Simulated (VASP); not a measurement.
Calculation: PBE GGA, VASP's PBE PAW potentials (set 64) (plane waves; VASP).

VASP ran on this input.

File KPOINTS:
```
Automatic mesh
0
Gamma
5 5 5
0 0 0
```

**INCAR**
```
ALGO=Normal
EDIFF=1E-6
ENCUT=300
GGA=PE
ISIF=2
ISMEAR=0
LASPH=T
LCHARG=F
LMAXMIX=4
LREAL=F
LWAVE=F
NELM=100
PREC=Accurate
SIGMA=0.01
SYSTEM=GaP
```

### POSCAR
```
GaP
1
    0.0000000000     2.7797810000     2.7797810000
    2.7797810000     0.0000000000     2.7797810000
    2.7797810000     2.7797810000     0.0000000000
Ga P
1 1
Direct
  0.0000000000   0.0000000000   0.0000000000
  0.2500000000   0.2500000000   0.2500000000
```

POTCAR, in this order: Ga_d P (PBE.64 set). Program: vasp_std.

Output of the run:

OUTCAR:
```
 ion  position               nearest neighbor table
   1  0.000  0.000  0.000-   2 2.41   2 2.41   2 2.41   2 2.41
   2  0.250  0.250  0.250-   1 2.41   1 2.41   1 2.41   1 2.41
  LATTYP: Found a face centered cubic cell.
 ALAT       =     5.5595620000
 Subroutine PRICEL returns:
 Original cell was already a primitive cell.
 Subroutine GETGRP returns: Found 24 space group operations
The static configuration has the point symmetry T_d .
The dynamic configuration has the point symmetry T_d .
 Subroutine INISYM returns: Found 24 space group operations
 Subroutine IBZKPT returns following result:
 Found     10 irreducible k-points:

 Following reciprocal coordinates:
            Coordinates               Weight
  0.000000  0.000000  0.000000      1.000000
  0.200000  0.000000  0.000000      8.000000
  0.400000  0.000000  0.000000      8.000000
  0.200000  0.200000  0.000000      6.000000
  0.400000  0.200000  0.000000     24.000000
 -0.400000  0.200000  0.000000     24.000000
 -0.200000  0.200000  0.000000     12.000000
  0.400000  0.400000  0.000000      6.000000
 -0.400000  0.400000  0.000000     12.000000
 -0.400000  0.400000  0.200000     24.000000
   k-points           NKPTS =     10   k-points in BZ     NKDIM =     10   number of bands    NBANDS=     13
   number of dos      NEDOS =    301   number of ions     NIONS =      2
   total plane-waves  NPLWV =  13824
   dimension x,y,z NGX =    24 NGY =   24 NGZ =   24
   dimension x,y,z NGXF=    48 NGYF=   48 NGZF=   48
   ions per type =               1   1
   PREC   = accura    normal or accurate (medium, high low for compatibility)
   ISTART =      0    job   : 0-new  1-cont  2-samecut
   ICHARG =      2    charge: 1-file 2-atom 10-const
   ISPIN  =      1    spin polarized calculation?
   LNONCOLLINEAR =      F non collinear calculations
   LSORBIT =      F    spin-orbit coupling
   INIWAV =      1    electr: 0-lowe 1-rand  2-diag
   ENCUT  =  300.0 eV  22.05 Ry    4.70 a.u.   5.55  5.55  5.55*2*pi/ulx,y,z
...
```

**OSZICAR**
```
       N       E                     dE             d eps       ncg     rms          rms(c)
DAV:   1     0.629041284283E+02    0.62904E+02   -0.74328E+03   260   0.148E+03
DAV:   2    -0.468495928112E+01   -0.67589E+02   -0.65459E+02   290   0.246E+02
DAV:   3    -0.926496147993E+01   -0.45800E+01   -0.45555E+01   333   0.620E+01
DAV:   4    -0.933596200473E+01   -0.71001E-01   -0.70986E-01   327   0.861E+00
DAV:   5    -0.933703854266E+01   -0.10765E-02   -0.10765E-02   338   0.860E-01    0.406E+00
DAV:   6    -0.909638452800E+01    0.24065E+00   -0.47583E-01   389   0.118E+01    0.265E+00
DAV:   7    -0.907365501803E+01    0.22730E-01   -0.10697E-01   338   0.224E+00    0.111E+00
DAV:   8    -0.907418558138E+01   -0.53056E-03   -0.14339E-02   300   0.173E+00    0.129E-01
DAV:   9    -0.907458732006E+01   -0.40174E-03   -0.16206E-03   348   0.704E-01    0.923E-02
DAV:  10    -0.907466878390E+01   -0.81464E-04   -0.13288E-04   342   0.113E-01    0.475E-02
DAV:  11    -0.907475685058E+01   -0.88067E-04   -0.13472E-04   290   0.118E-01    0.663E-03
DAV:  12    -0.907475578394E+01    0.10666E-05   -0.55657E-06   310   0.352E-02    0.252E-03
DAV:  13    -0.907475614012E+01   -0.35617E-06   -0.12450E-06   251   0.104E-02
   1 F= -.90747561E+01 E0= -.90747561E+01  d E =-.268867E-12
```

OUTCAR:
```
------------------------ aborting loop because EDIFF is reached ----------------------------------------
  FORCE on cell =-STRESS in cart. coord.  units (eV):
  Direction    XX          YY          ZZ          XY          YZ          ZX
  --------------------------------------------------------------------------------------
  Total       -0.5759900     -0.5759900     -0.5759900     -0.0000000     -0.0000000     -0.0000000
  in kB      -21.4814595    -21.4814595    -21.4814595     -0.0000000     -0.0000000     -0.0000000
  external PRESSURE =     -21.4814595 kB  Pullay stress =       0.0000000 kB
  volume of cell :       42.96
      direct lattice vectors                 reciprocal lattice vectors
     0.000000000  2.779781000  2.779781000    -0.179870285  0.179870285  0.179870285
     2.779781000  0.000000000  2.779781000     0.179870285 -0.179870285  0.179870285
     2.779781000  2.779781000  0.000000000     0.179870285  0.179870285 -0.179870285
  FREE ENERGIE OF THE ION-ELECTRON SYSTEM (eV)
  ---------------------------------------------------
  free  energy   TOTEN  =        -9.0747561401 eV

  energy  without entropy=       -9.0747561401  energy(sigma->0) =       -9.07475614
```
(Selected blocks of OUTCAR.)

File OUTCAR:
```
 val. band max:        4.0827841860   @ k =   0.0000   0.0000   0.0000

 cond. band min:       5.4175844516   @ k =   0.0000   0.0000   0.0000


 Fermi energy:         4.1275463158

 k-point     1 :       0.0000    0.0000    0.0000
  band No.  band energies     occupation
      1     -10.3870      2.00000
      2     -10.3869      2.00000
      3     -10.3869      2.00000
      4     -10.3046      2.00000
      5     -10.3046      2.00000
      6      -7.9817      2.00000
      7       4.0828      2.00000
      8       4.0828      2.00000
      9       4.0828      2.00000
     10       5.4176      0.00000
     11       7.9710      0.00000
     12       7.9710      0.00000
     13       7.9710      0.00000

 k-point     2 :       0.2000    0.0000    0.0000
  band No.  band energies     occupation
      1     -10.4103      2.00000
      2     -10.3783      2.00000
      3     -10.3783      2.00000
      4     -10.3042      2.00000
      5     -10.3042      2.00000
      6      -7.5130      2.00000
      7       1.1563      2.00000
      8       3.6341      2.00000
      9       3.6341      2.00000
     10       6.1602      0.00000
     11       8.6255      0.00000
     12       8.6255      0.00000
     13       9.3749      0.00000

 k-point     3 :       0.4000    0.0000    0.0000
  band No.  band energies     occupation
      1     -10.4448      2.00000
      2     -10.3678      2.00000
      3     -10.3678      2.00000
      4     -10.2999      2.00000
      5     -10.2999      2.00000
      6      -6.3989      2.00000
      7      -1.7067      2.00000
      8       3.1200      2.00000
      9       3.1200      2.00000
     10       5.6484      0.00000
     11       8.8457      0.00000
     12       8.8457      0.00000
     13      12.0322      0.00000

 k-point     4 :       0.2000    0.2000    0.0000
  band No.  band energies     occupation
      1     -10.4252      2.00000
      2     -10.3691      2.00000
      3     -10.3691      2.00000
...
```

At this cut-off the stress carries a Pulay error, which pulls relaxed volumes low.

The structure is zinc-blende GaP from a computed database, with its cell scaled; it was not relaxed at this level, and the negative pressure shows it stretched. The band edges are those of the 5×5×5 mesh, which leaves out X and L. Here both lie at Γ, but unstrained GaP has an indirect gap, with its conduction band minimum near X. Stretching the cell lowers the conduction band at Γ relative to that near X.
